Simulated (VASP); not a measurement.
# CsRb2PdF6 (Fm-3m) in VASP: single point with r2SCAN

Aim: the single point of CsRb2PdF6 with r2SCAN.

Program: VASP 6.6.1. These are calculated values, not measurements. Logs are shortened: lines on timing, memory, paths and dates and some standing lists are left out, and cuts for length are marked.

**1. The cell of the first run**

It takes space group Fm-3m (No. 225, cubic). Conventional cell: a = 8.786 Å, b = 8.786 Å, c = 8.786 Å, α = 90.00°, β = 90.00°, γ = 90.00°. Cs (site symmetry m-3m) has 6 F at 2.34 Å within 3.1 Å. Pd (site symmetry m-3m) has 6 F at 2.06 Å within 2.7 Å. Rb (site symmetry -43m) has 12 F at 3.11 Å and 4 Cs at 3.80 Å and 4 Pd at 3.80 Å within 4.1 Å. Within 2.7 Å of F (site symmetry 4mm) lie 1 Pd at 2.06 Å and 1 Cs at 2.34 Å.

**2. Single point, r2SCAN**

POSCAR

```
CsRb2PdF6
1.0
    0.0000000000      4.3930840000      4.3930840000
    4.3930840000      0.0000000000      4.3930840000
    4.3930840000      4.3930840000      0.0000000000
Cs Pd Rb F
1 1 2 6
Direct
    0.5000000000      0.5000000000      0.5000000000
    0.0000000000      0.0000000000      0.0000000000
    0.2500000000      0.2500000000      0.2500000000
    0.7500000000      0.7500000000      0.7500000000
    0.7660000000      0.2340000000      0.2340000000
    0.2340000000      0.7660000000      0.2340000000
    0.2340000000      0.7660000000      0.7660000000
    0.7660000000      0.2340000000      0.7660000000
    0.2340000000      0.2340000000      0.7660000000
    0.7660000000      0.7660000000      0.2340000000
```

INCAR.step1

```
SYSTEM = CsRb2PdF6
  ALGO = Normal
  EDIFF = 1E-4
  ENCUT = 520
  GGA = PE
  ISMEAR = 0
  LASPH = .TRUE.
  LCHARG = .FALSE.
  LREAL = .FALSE.
  LWAVE = .TRUE.
  NBANDS = 50
  NELM = 60
  PREC = Accurate
  SIGMA = 0.0529
```

INCAR.step2

```
SYSTEM = CsRb2PdF6
  ALGO = Normal
  EDIFF = 1E-7
  ENCUT = 520
  ISIF = 2
  ISMEAR = 0
  ISTART = 1
  LASPH = .TRUE.
  LCHARG = .FALSE.
  LMIXTAU = .TRUE.
  LREAL = .FALSE.
  LWAVE = .FALSE.
  METAGGA = R2SCAN
  NBANDS = 50
  NELM = 60
  PREC = Accurate
  SIGMA = 0.0529
```

KPOINTS

```
k-points
0
G
  7 7 7
  0 0 0
```

Potentials or basis: VASP PAW PBE potentials, release 64 (Cs_sv, Pd, Rb_sv, F).

On the command line:

```bash
$ cat potpaw_PBE.64/Cs_sv/POTCAR potpaw_PBE.64/Pd/POTCAR potpaw_PBE.64/Rb_sv/POTCAR potpaw_PBE.64/F/POTCAR > POTCAR
$ cp INCAR.step1 INCAR
$ mpirun -np 1 vasp_std > vasp.out
$ cp INCAR.step2 INCAR
$ mpirun -np 1 vasp_std > vasp.out
```

OUTCAR:

```text
SYSTEM = CsRb2PdF6
   EDIFF = 1E-7
   ENCUT = 520
   ISIF = 2
   ISMEAR = 0
   ISTART = 1
   LASPH = .TRUE.
   LREAL = .FALSE.
   METAGGA = R2SCAN
   NELM = 60
   PREC = Accurate

 ion  position               nearest neighbor table
   1  0.500  0.500  0.500-   5 2.34   6 2.34   7 2.34   8 2.34   9 2.34  10 2.34   3 3.80   3 3.80
                             3 3.80   4 3.80   3 3.80   4 3.80   4 3.80   4 3.80
   2  0.000  0.000  0.000-   5 2.06   6 2.06   7 2.06   8 2.06   9 2.06  10 2.06   4 3.80   4 3.80
                             3 3.80   4 3.80   4 3.80   3 3.80   3 3.80   3 3.80
   3  0.250  0.250  0.250-   5 3.11   8 3.11   6 3.11   7 3.11   7 3.11   8 3.11   5 3.11   6 3.11
                             9 3.11  10 3.11  10 3.11   9 3.11   1 3.80   2 3.80   2 3.80   2 3.80
   4  0.750  0.750  0.750-   7 3.11   8 3.11   5 3.11   6 3.11   5 3.11   8 3.11   6 3.11   7 3.11
                             9 3.11  10 3.11  10 3.11   9 3.11   2 3.80   1 3.80   1 3.80   2 3.80
   5  0.766  0.234  0.234-   2 2.06   1 2.34   4 3.11   4 3.11   3 3.11   3 3.11
   6  0.234  0.766  0.234-   2 2.06   1 2.34   4 3.11   4 3.11   3 3.11   3 3.11
   7  0.234  0.766  0.766-   2 2.06   1 2.34   4 3.11   4 3.11   3 3.11   3 3.11
   8  0.766  0.234  0.766-   2 2.06   1 2.34   4 3.11   4 3.11   3 3.11   3 3.11
   9  0.234  0.234  0.766-   2 2.06   1 2.34   4 3.11   4 3.11   3 3.11   3 3.11
  10  0.766  0.766  0.234-   2 2.06   1 2.34   4 3.11   4 3.11   3 3.11   3 3.11

  LATTYP: Found a face centered cubic cell.
 ALAT       =     8.7861680000

  Lattice vectors:

 A1 = (   0.0000000000,   4.3930840000,   4.3930840000)
 A2 = (   4.3930840000,   0.0000000000,   4.3930840000)
 A3 = (   4.3930840000,   4.3930840000,   0.0000000000)

Analysis of symmetry for initial positions (statically):
=====================================================================
 Subroutine PRICEL returns:
 Original cell was already a primitive cell.

 Routine SETGRP: Setting up the symmetry group for a
 face centered cubic supercell.

 Subroutine GETGRP returns: Found 48 space group operations
 (whereof 48 operations were pure point group operations)
 out of a pool of 48 trial point group operations.

The static configuration has the point symmetry O_h .

Analysis of symmetry for dynamics (positions and initial velocities):
=====================================================================
 Subroutine PRICEL returns:
 Original cell was already a primitive cell.

 Routine SETGRP: Setting up the symmetry group for a
 face centered cubic supercell.

[... 125 lines left out ...]
   PSTRESS=    0.0 pullay stress
   NELECT =      79.0000    total number of electrons
   NUPDOWN=      -1.0000    fix difference up-down
   EMIN   =  10.00;   EMAX   =-10.00  energy-range for DOS
   EFERMI =   0.00;   METHOD = LEGACY
   ISMEAR =     0;   SIGMA  =   0.05  broadening in eV -4-tet -1-fermi 0-gaus
   EFERMI_NEDOS =   21; number of points for ismear=-14 and -15
   IALGO  =     38    algorithm
   IMIX   =      4    mixing-type and parameters
     AMIX     =   0.40;   BMIX     =  1.00
     AMIX_MAG =   1.60;   BMIX_MAG =  1.00
  volume/ion in A,a.u.               =      16.96       114.43
  Fermi-wavevector in a.u.,A,eV,Ry     =   1.269125  2.398298 21.914604  1.610678
  Thomas-Fermi vector in A             =   2.402183
   LORBIT       =      0    0 simple, 1 ext, 2 COOP (PROOUT), +10 PAW based schemes
   METAGGA = R2SCAN    functional components
   LHFCALC =     F    Hartree Fock is set to
   AEXX    =    0.0000 exact exchange contribution
   IVDW    =     0    specifies the selected vdW correction
   LEPSILON=     F    determine dielectric tensor
   LRPA    =     F    only Hartree local field effects (RPA)
 non-spin polarized calculation
 Gauss-broadening in eV      SIGMA  =   0.05
  energy-cutoff  :      520.00
  volume of cell :      169.57
 maximum number of plane-waves:      4597
 NGX is ok and might be reduce to    48
   NGX = 23   NGY = 23   NGZ = 23

 number of electron      79.0000016 magnetization

 Free energy of the ion-electron system (eV)
  ---------------------------------------------------
  ext. energy  EPLUGINS =         0.00000000
  ---------------------------------------------------
  free energy    TOTEN  =      -115.25615172 eV

  energy without entropy =     -115.25096325  energy(sigma->0) =     -115.25355748

 E-fermi :   2.1093     XC(G=0):  -9.9818

 val. band max:        2.0946243318   @ k =  -0.2857   0.4286   0.1429
 cond. band min:       2.1193866914   @ k =  -0.4286   0.4286   0.0000
 fundamental gap:      0.0247623596
 Fermi energy:         2.1092732738

 k-point     1 :       0.0000    0.0000    0.0000
  band No.  band energies     occupation
      1     -25.4763      2.00000
      2     -25.4133      2.00000
      3     -23.3105      2.00000
      4     -22.8377      2.00000
      5     -22.8377      2.00000
      6     -22.8377      2.00000
[... 1049 lines left out ...]
     49       9.9413      0.00000
     50      10.1747      0.00000

------------------------ aborting loop because EDIFF is reached ----------------------------------------

  FORCE on cell =-STRESS in cart. coord.  units (eV):
  Direction    XX          YY          ZZ          XY          YZ          ZX
  --------------------------------------------------------------------------------------
  -------------------------------------------------------------------------------------
  Total       12.8931983     12.8931983     12.8931983     -0.0000000     -0.0000000     -0.0000000
  in kB      121.8239640    121.8239640    121.8239640     -0.0000000     -0.0000000     -0.0000000
  external PRESSURE =     121.8239640 kB  Pullay stress =       0.0000000 kB

 VOLUME and BASIS-vectors are now :
 -----------------------------------------------------------------------------
  energy-cutoff  :      520.00
  volume of cell :      169.57
      direct lattice vectors                 reciprocal lattice vectors
     0.000000000  4.393084000  4.393084000    -0.113815261  0.113815261  0.113815261
     4.393084000  0.000000000  4.393084000     0.113815261 -0.113815261  0.113815261
     4.393084000  4.393084000  0.000000000     0.113815261  0.113815261 -0.113815261

 POSITION                                       TOTAL-FORCE (eV/Angst)
 -----------------------------------------------------------------------------------
      4.39308      4.39308      4.39308         0.000000      0.000000      0.000000
      0.00000      0.00000      0.00000         0.000000      0.000000      0.000000
      2.19654      2.19654      2.19654        -0.000000      0.000000      0.000000
      6.58963      6.58963      6.58963        -0.000000      0.000000      0.000000
      2.05596      4.39308      4.39308        -2.526401      0.000000      0.000000
      4.39308      2.05596      4.39308         0.000000     -2.526401      0.000000
      6.73020      4.39308      4.39308         2.526401      0.000000      0.000000
      4.39308      6.73020      4.39308         0.000000      2.526401      0.000000
      4.39308      4.39308      2.05596         0.000000      0.000000     -2.526401
      4.39308      4.39308      6.73020         0.000000      0.000000      2.526401
 -----------------------------------------------------------------------------------
    total drift:                               -0.000000     -0.000000      0.000000

  FREE ENERGIE OF THE ION-ELECTRON SYSTEM (eV)
  ---------------------------------------------------
  free  energy   TOTEN  =      -115.2561517184 eV

  energy  without entropy=     -115.2509632493  energy(sigma->0) =     -115.25355748
```

OUTCAR.step1:

```text
SYSTEM = CsRb2PdF6
   EDIFF = 1E-4
   ENCUT = 520
   GGA = PE
   ISMEAR = 0
[... 1310 lines left out ...]
      6.73020      4.39308      4.39308         2.129536      0.000000     -0.000000
      4.39308      6.73020      4.39308        -0.000000      2.129536     -0.000000
      4.39308      4.39308      2.05596        -0.000000      0.000000     -2.129536
      4.39308      4.39308      6.73020        -0.000000      0.000000      2.129536
 -----------------------------------------------------------------------------------
    total drift:                               -0.000000     -0.000000      0.000000

  FREE ENERGIE OF THE ION-ELECTRON SYSTEM (eV)
  ---------------------------------------------------
  free  energy   TOTEN  =       -37.6533160037 eV

  energy  without entropy=      -37.6479262453  energy(sigma->0) =      -37.65062112
```

OSZICAR.step1:

```text
N       E                     dE             d eps       ncg     rms          rms(c)
DAV:   1     0.600757166416E+03    0.60076E+03   -0.41449E+04  2000   0.148E+03
DAV:   2    -0.624550560642E+00   -0.60138E+03   -0.57551E+03  2444   0.346E+02
DAV:   3    -0.435244751601E+02   -0.42900E+02   -0.42560E+02  2366   0.951E+01
DAV:   4    -0.453014380130E+02   -0.17770E+01   -0.17744E+01  2888   0.133E+01
DAV:   5    -0.453255518605E+02   -0.24114E-01   -0.24110E-01  2470   0.176E+00    0.228E+01
DAV:   6    -0.388246856815E+02    0.65009E+01   -0.44884E+01  2044   0.372E+01    0.190E+01
DAV:   7    -0.377708948569E+02    0.10538E+01   -0.65580E+00  2240   0.208E+01    0.859E+00
DAV:   8    -0.376692137892E+02    0.10168E+00   -0.83345E-01  2234   0.580E+00    0.417E+00
DAV:   9    -0.376533803838E+02    0.15833E-01   -0.14601E-01  2392   0.231E+00    0.576E-01
DAV:  10    -0.376525882605E+02    0.79212E-03   -0.18206E-02  2606   0.739E-01    0.204E-01
DAV:  11    -0.376532614292E+02   -0.67317E-03   -0.33335E-03  2354   0.311E-01    0.775E-02
DAV:  12    -0.376533160037E+02   -0.54575E-04   -0.81908E-04  2198   0.174E-01
   1 F= -.37653316E+02 E0= -.37650621E+02  d E =-.538976E-02
```

Run time: 15 min. Hardware: 1 thread of Intel Xeon 8259CL, shared host; peak memory 0.47 GiB.

What came out:

* Free energy: -115.2562 eV
* Pressure: 12.2 GPa
* Largest force: 2.526 eV/Å
* Band gap on the k mesh: zero (an odd number of electrons rules out a gap without spin polarisation)

Forces in eV/Å, atoms in the order of the input:
```
Cs   0.000  0.000  0.000
Pd   0.000  0.000  0.000
Rb   0.000  0.000  0.000
Rb   0.000  0.000  0.000
F   -2.526  0.000  0.000
F    0.000 -2.526  0.000
F    2.526  0.000  0.000
F    0.000  2.526  0.000
F    0.000  0.000 -2.526
F    0.000  0.000  2.526
```

Levels at points of the mesh, in eV from the Fermi level:
| k point | band 38 | band 39 | band 40 | band 41 | band 42 | band 43 |
| --- | --- | --- | --- | --- | --- | --- |
| (0.00, 0.00, 0.00) | -2.51 | -2.51 | -0.29 | -0.29 | 3.64 | 5.69 |

Caveat: the cell stands under pressure; the PAW data sets were made with another functional, which shifts forces and pressure a little; spin-orbit coupling is left out, which moves the levels of the heavy elements; an odd number of electrons without spin polarisation forces a metal; a magnetic or distorted state may lie lower.
